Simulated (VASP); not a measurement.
All values below come from PBE GGA, VASP's PBE PAW potentials (set 64) (plane waves; VASP).

Input for VASP

File POSCAR:
```
Ga35N35O
1
    4.8683178927    -8.4321738171     0.0000000000
    4.8683178927     8.4321738171     0.0000000000
    0.0000000000     0.0000000000    10.5562839806
Ga N O
35 35 1
Direct
  0.2223199381   0.1122449527   0.2482815564
  0.1106568486   0.2227857503   0.9996005968
  0.2177293172   0.1084819026   0.7505010200
  0.1118021916   0.2242931471   0.5024081622
  0.2218979568   0.4444838953   0.2494699193
  0.1110404928   0.5555118695   0.0005270530
  0.2224331303   0.4447025235   0.7506751990
  0.1107939397   0.5549400251   0.5001753452
  0.2224877291   0.7785377876   0.2498438442
  0.1104473136   0.8877113382   0.9996175890
  0.2217380372   0.7768772166   0.7515053631
  0.1123756170   0.8866805633   0.5028993483
  0.5563046406   0.1122482009   0.2482464002
  0.4443753162   0.2223270404   0.9993324635
  0.5574514934   0.1085672550   0.7505566008
  0.5570973604   0.4477127824   0.2469893464
  0.4439818788   0.5563639052   0.0007432936
  0.5568710211   0.4470500197   0.7518631538
  0.4433016722   0.5585823279   0.5013098602
  0.5560337925   0.7797946775   0.2502165740
  0.4438595291   0.8878432396   0.9996248774
  0.5562687195   0.7777642400   0.7506767696
  0.4408297004   0.8867283986   0.5029295450
  0.8893294413   0.1122216305   0.2497149828
  0.7787416674   0.2228262000   0.9995480192
  0.8888324490   0.1110218193   0.7506814055
  0.7789478401   0.2242815813   0.5023616842
  0.8892144060   0.4444693179   0.2493999079
  0.7789291768   0.5563077418   0.0007544371
  0.8889594589   0.4447188988   0.7506514276
  0.7818551464   0.5585512625   0.5013279064
  0.8902144258   0.7797756510   0.2502554354
  0.7778435313   0.8890042442   0.0006585500
  0.8881882618   0.7777918256   0.7506914924
  0.7783716270   0.8902037316   0.5003332615
  0.1974986494   0.0983916416   0.4321586075
  0.1110838719   0.2232778622   0.1873348874
  0.2213077731   0.1106871394   0.9398846128
  0.1108685198   0.2228195284   0.6894079804
  0.2240800424   0.4448429784   0.4383682131
  0.1114524554   0.5562387884   0.1889677201
  0.2226223472   0.4450994330   0.9383644255
  0.1108524412   0.5549959902   0.6881062208
  0.2214388925   0.7763883622   0.4384480954
  0.1115310887   0.8891588797   0.1874503956
  0.2219622425   0.7772740980   0.9389558448
  0.1101381010   0.8871187230   0.6897618103
  0.5673077085   0.0984949850   0.4322133707
  0.4455732002   0.2248061416   0.1902197573
  0.5560176722   0.1108167424   0.9399041669
  0.4438880204   0.2211113825   0.7138078329
  0.4443880184   0.5566497506   0.1894644676
  0.5563633006   0.4461847016   0.9411079645
  0.4450848393   0.5551022714   0.6874716727
  0.5558666123   0.7796119074   0.4387213593
  0.4440794086   0.8892902718   0.1875199261
  0.5558982626   0.7778348699   0.9385977196
  0.4435989233   0.8870584433   0.6898425680
  0.8893461386   0.1122369830   0.4384303046
  0.7786410573   0.2233273272   0.1872058802
  0.8887026400   0.1107218811   0.9384515638
  0.7785109360   0.2227050186   0.6893317953
  0.8874570701   0.4449103954   0.4382736085
  0.7788369681   0.5566472480   0.1894865631
  0.8892139110   0.4451870117   0.9383791941
  0.7766454525   0.5551083929   0.6875232148
  0.8902104525   0.7795051282   0.4386980709
  0.7780578023   0.8895650714   0.1891185754
  0.8884876598   0.7777440789   0.9386404262
  0.7778993951   0.8891794166   0.6884325864
  0.5692700573   0.4718631915   0.4315002065
```

INCAR:
```
! general
SYSTEM      =  Ga35N35O
PREC        =  Normal
ENCUT       =  400
LREAL       =  Auto
LASPH       =  .TRUE.
ISYM        =  0
NELECT      =  285.0

! electronic loop
EDIFF       =  1E-6
NELM        =  100
NELMIN      =  4
ALGO        =  Fast
LMAXMIX     =  4

! smearing
ISMEAR      =  0
SIGMA       =  0.05

! functional
GGA         =  PE

! spin
ISPIN       =  2
MAGMOM      =  71*0.0423
NUPDOWN     =  3

! output
LWAVE       =  .TRUE.
LCHARG      =  .FALSE.
LORBIT      =  11

! other
LHYPERFINE  =  .TRUE.
```

KPOINTS:
```
Automatic mesh
0
Gamma
1 1 1
0 0 0
```

POTCAR, in this order: Ga N O (PBE.64 set). Program: vasp_gam. Read from the step before: WAVECAR.

At this cut-off the stress carries a Pulay error, which pulls relaxed volumes low. The cell is charged, with a uniform compensating background, so its raw total energy and pressure hold spurious terms that depend on the cell size and on the zero set for the average potential: the pressure isn't that of a real crystal with this defect.  The supercell is sampled at Γ alone, which is coarse: total energies, pressure and levels can be off, energies of defects by several tenths of an eV.

Q: What does the run give for the energy per atom (σ→0) and pressure?

A: 
```json
{
  "energy per atom (σ→0)": "-6.014 eV/atom",
  "pressure": "-3.21 GPa"
}
```

**OSZICAR**
```
       N       E                     dE             d eps       ncg     rms          rms(c)
DAV:   1    -0.427008909806E+03   -0.42701E+03   -0.57307E-04  1136   0.489E-02    0.580E-02
RMM:   2    -0.427008830792E+03    0.79014E-04   -0.40311E-04   802   0.284E-02    0.399E-02
RMM:   3    -0.427008847931E+03   -0.17139E-04   -0.68936E-05   806   0.176E-02    0.208E-02
RMM:   4    -0.427008843772E+03    0.41588E-05   -0.28991E-05   813   0.911E-03    0.301E-03
RMM:   5    -0.427008844702E+03   -0.92934E-06   -0.71185E-06   738   0.491E-03
   1 F= -.42700884E+03 E0= -.42700844E+03  d E =-.802797E-03  mag=     3.0000
```

The cell is a supercell with a defect, built from GaN (wurtzite): O_N-vac_Ga, charge +1, with the total moment held at 3 μB.
